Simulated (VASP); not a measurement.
These are PBEsol GGA, VASP's PBE PAW potentials (set 64) (plane waves; VASP 6.6.1) values and carry that method's errors. For the alloy's cell: Settings: 400 eV cut-off, 7×7×2 Γ-centred mesh, tetrahedra with Blöchl corrections, potentials Zn Te Cd.

```json
[
 {"end member": "CdTe (zinc blende)", "E (eV/atom)": "-2.7442", "V (Å³/atom)": "34.08", "gap (eV)": "0.66"},
 {"end member": "ZnTe (zinc blende)", "E (eV/atom)": "-2.9576", "V (Å³/atom)": "27.88", "gap (eV)": "1.24"}
]
```

An ordered cell with a fraction 0.75 of the second end member relaxes to

```yaml
crystal:
  lattice:
    - [0.00000, 3.07996, 3.07996]
    - [3.07996, 0.00000, 3.07996]
    - [12.35758, 12.35758, -0.03772]
  atoms:
    - { symbol: Zn, position: [0.98840, 0.98840, 0.00870] }
    - { symbol: Zn, position: [0.99956, 0.99956, 0.25033] }
    - { symbol: Zn, position: [0.00968, 0.00968, 0.49274] }
    - { symbol: Te, position: [0.24428, 0.24428, 0.06679] }
    - { symbol: Te, position: [0.25487, 0.25487, 0.30884] }
    - { symbol: Te, position: [0.26522, 0.26522, 0.55109] }
    - { symbol: Te, position: [0.23306, 0.23306, 0.82521] }
    - { symbol: Cd, position: [0.00493, 0.00493, 0.74630] }
```

Unless said otherwise, spin-orbit coupling is left out, though it shifts the bands of the heavy elements here.

Question: Estimate the mixing energy, the deviation from a linear volume and the gap.

Answer: Its energy is -2.8893 eV/atom, so the mixing energy is 15 meV/atom. The volume of 29.35 Å³/atom lies -0.3 % from the linear mean. The gap is 0.88 eV against a linear mean of 1.10 eV, a bowing parameter of 1.2 eV for this ordering.
